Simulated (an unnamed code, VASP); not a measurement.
# Cross-check of Si2MoS2O4 (amorphous SiO2 against MoS2, 10.4 A) between VASP and the unnamed code, part 2 of 2

Aim: how closely do two programs agree when they are given the same cell, functional and k mesh? Of the first pair: The structure shown is the start of the unnamed-code relaxation below; VASP solves that cell, so the two are compared at the walk's first step.

VASP 6.6.1 and the unnamed code.

So far. Step 3 (VASP: single point, PBE with D3(BJ), start cell, pair 1): The run ends at a pressure of 0.02 GPa, with forces up to 1.5 eV/Å.

**4. Side by side**

Known differences besides the potentials themselves: the cutoff is 420 eV in the unnamed code and 520 eV in VASP (PREC = Accurate, projectors in real space). Total energies have different zeros and are not compared.

Forces on 7 of the 108 atoms, those with the largest forces and the largest differences (eV/Å; atoms numbered as in POSCAR):

```tsv
atom	unnamed code x, y, z	VASP x, y, z
Si40	-0.538, -0.432, 0.744	-0.530, -0.460, 0.698
Si41	1.129, 0.007, -0.981	1.135, -0.003, -0.967
Si48	-0.234, 0.190, 0.971	-0.249, 0.181, 1.098
Si54	0.141, -0.139, 0.857	0.135, -0.085, 0.988
O65	-0.564, -0.582, -0.120	-0.639, -0.748, -0.164
O69	-0.152, -0.001, 0.812	-0.161, -0.013, 0.761
O85	0.743, 1.006, -0.127	0.820, 1.144, -0.061
```

The forces differ by 28 meV/Å r.m.s., which is 12.1 % of the r.m.s. force of 0.230 eV/Å (both taken over all components).

**5. The unnamed code: relaxation, PBE with D3(BJ)**

This run makes the geometry at which the two programs are then compared. The cell compared in this pair holds 1797.04 Å³, against 1835.30 Å³ for the pair before.

The structure compared here is the end of the unnamed-code relaxation.

This is the run of step 2 again, met here at its other cell.

**6. VASP: single point, PBE with D3(BJ), cell relaxed in part, pair 2**

The same cell, functional, mesh and smearing now go to VASP, with its own data sets.

INCAR

```
SYSTEM = Si2MoS2O4
PREC = Accurate
ENCUT = 600
EDIFF = 1E-06
NELM = 120
ISMEAR = -1
SIGMA = 0.025
LREAL = Auto
ALGO = Normal
GGA = PE
IVDW = 12
NBANDS = 424
LASPH = .TRUE.
LORBIT = 11
LWAVE = .FALSE.
LCHARG = .FALSE.
ISIF = 2
GGA_COMPAT = .FALSE.
EFERMI = MIDGAP
NCORE = 2
```

POSCAR

```
Si2MoS2O4
1.0
    9.5400000000      0.0000000000      0.0000000000
    0.0000000000     11.0158400000      0.0000000000
    0.0000000000      0.0000000000     17.0998280000
Mo S Si O
12 24 24 48
Direct
    0.9518000000      0.0433200000      0.1401300000
    0.1200900000      0.2947700000      0.1373400000
    0.9557000000      0.5443400000      0.1407500000
    0.1198600000      0.7939300000      0.1401000000
    0.2879200000      0.0428600000      0.1370600000
    0.4540400000      0.2940400000      0.1376700000
    0.2876800000      0.5426200000      0.1389700000
    0.4506800000      0.7886500000      0.1385700000
    0.6228600000      0.0475100000      0.1365300000
    0.7862800000      0.2940100000      0.1415500000
    0.6204100000      0.5451000000      0.1403300000
    0.7925400000      0.7911000000      0.1403300000
    0.1220900000      0.1280800000      0.2271600000
    0.1178500000      0.1255100000      0.0462900000
    0.9547100000      0.3760900000      0.2303700000
    0.9520600000      0.3786300000      0.0482500000
    0.1229600000      0.6265700000      0.2315500000
    0.1201400000      0.6264300000      0.0479800000
    0.9544500000      0.8767900000      0.2326100000
    0.9521500000      0.8793200000      0.0483200000
    0.4539100000      0.1267200000      0.2287000000
    0.4536800000      0.1282500000      0.0457100000
    0.2876900000      0.3749900000      0.2289500000
    0.2874300000      0.3768600000      0.0465300000
    0.4521800000      0.6257300000      0.2314800000
    0.4533800000      0.6224300000      0.0471700000
    0.2881000000      0.8780600000      0.2295000000
    0.2852400000      0.8741700000      0.0475600000
    0.7850600000      0.1264600000      0.2317100000
    0.7926800000      0.1256400000      0.0455500000
[... 72 atom lines left out ...]
    0.9493600000      0.9400300000      0.8706500000
    0.6542300000      0.9907800000      0.6747100000
    0.2639300000      0.7031300000      0.8137700000
    0.7455900000      0.4329200000      0.5733100000
    0.7511400000      0.7685600000      0.8809300000
    0.6582800000      0.6611400000      0.5839200000
```

KPOINTS

```
Automatic mesh
0
Gamma
1 1 1
0 0 0
```

The projector-augmented-wave data sets are Mo_sv, S, Si and O (PBE family, release 64).

On the command line:

```sh
$ mpirun -np 8 vasp_gam
```

Numbers of over 12 decimals in the logs are rounded to 6 here.

What it wrote:

```text
[... set-up lines as in an earlier step ...]
 entering main loop
       N       E                     dE             d eps       ncg     rms          rms(c)
DAV:   1     0.797905619973E+04    0.79791E+04   -0.45230E+05   896   0.180E+03
DAV:   2    -0.167593645391E+03   -0.81466E+04   -0.78835E+04  1032   0.428E+02
DAV:   3    -0.880664872323E+03   -0.71307E+03   -0.70401E+03  1024   0.126E+02
DAV:   4    -0.900457871878E+03   -0.19793E+02   -0.19660E+02   992   0.216E+01
[...]
DAV:  22    -0.810584147603E+03    0.42209E-05   -0.41775E-06   896   0.626E-03    0.613E-03
DAV:  23    -0.810584146284E+03    0.13195E-05   -0.28993E-06   768   0.664E-03    0.371E-03
DAV:  24    -0.810584146307E+03   -0.23152E-07   -0.27931E-06   720   0.390E-03
   1 F= -.83292876E+03 E0= -.83292868E+03  d E =-.159653E-03
```

Parts of OUTCAR (step 6):

```text
  FREE ENERGIE OF THE ION-ELECTRON SYSTEM (eV)
  ---------------------------------------------------
  free  energy   TOTEN  =      -832.9287631794 eV

  energy  without entropy=     -832.9286035265  energy(sigma->0) =     -832.92868335

[... 1 part as in an earlier step ...]
```

The run ends at a pressure of -0.42 GPa, with forces up to 0.16 eV/Å.

**7. Comparison**

What differs besides the data sets and the points named for the pairs above, as far as they apply: the cutoff is 420 eV in the unnamed code and 600 eV in VASP (PREC = Accurate, projectors in real space). Total energies have different zeros and are not compared.

Compared:

```tsv
quantity	unnamed code	VASP	difference
pressure (GPa)	-0.36	-0.42	+0.05
gap on the k mesh (eV)	0.432	0.440	-0.008
```

Forces on 7 of the 108 atoms, those with the largest forces and the largest differences (eV/Å; atoms numbered as in POSCAR):

```tsv
atom	unnamed code x, y, z	VASP x, y, z
Si48	-0.010, -0.006, 0.017	-0.053, -0.017, 0.142
Si51	0.025, 0.004, 0.055	0.017, 0.032, 0.136
Si54	-0.019, 0.032, -0.007	-0.020, 0.076, 0.083
Si55	-0.002, -0.048, 0.044	0.005, -0.114, 0.046
Si57	0.006, -0.016, 0.008	0.065, -0.004, 0.075
O65	-0.016, -0.016, -0.011	-0.062, -0.138, -0.047
O85	0.003, 0.017, 0.024	0.057, 0.106, 0.087
```

The forces differ by 25 meV/Å r.m.s., which is 81.9 % of the r.m.s. force of 0.031 eV/Å (both taken over all components). A gap on the mesh is an upper bound, since the band edges may lie between its points.

**8. Summary of results**

| Property | Result |
| --- | --- |
| r.m.s. force difference (single point, PBE with D3(BJ), start cell, pair 1) | 12 % of the r.m.s. force |
| r.m.s. force difference (single point, PBE with D3(BJ), cell relaxed in part, pair 2) | 25 meV/Å |

In words: The r.m.s. force difference is 12 % of the r.m.s. force (single point, PBE with D3(BJ), start cell, pair 1), beyond the 3 % picked in this series as the mark of a large difference. What causes the difference of the single point, PBE with D3(BJ), start cell, pair 1 pair stays open here. What causes the difference of the single point, PBE with D3(BJ), cell relaxed in part, pair 2 pair stays open here. How closely two codes agree says nothing of how well the functional describes the real material.

[Lines on the potential files, build, host, timing and source positions are cut from VASP's logs without a mark.]

[Logs are printed without paths, hosts, clocks, repeated set-up lines and the standing remarks that a program may print on its own settings, such as how far it seeks lower states.]

[Hosts, paths, dates, database ids (printed as entryN), source tags and the programs' standing remarks are cut or masked in the printed files.]

[VASP runs that did not converge can be left out without a line of their own.]
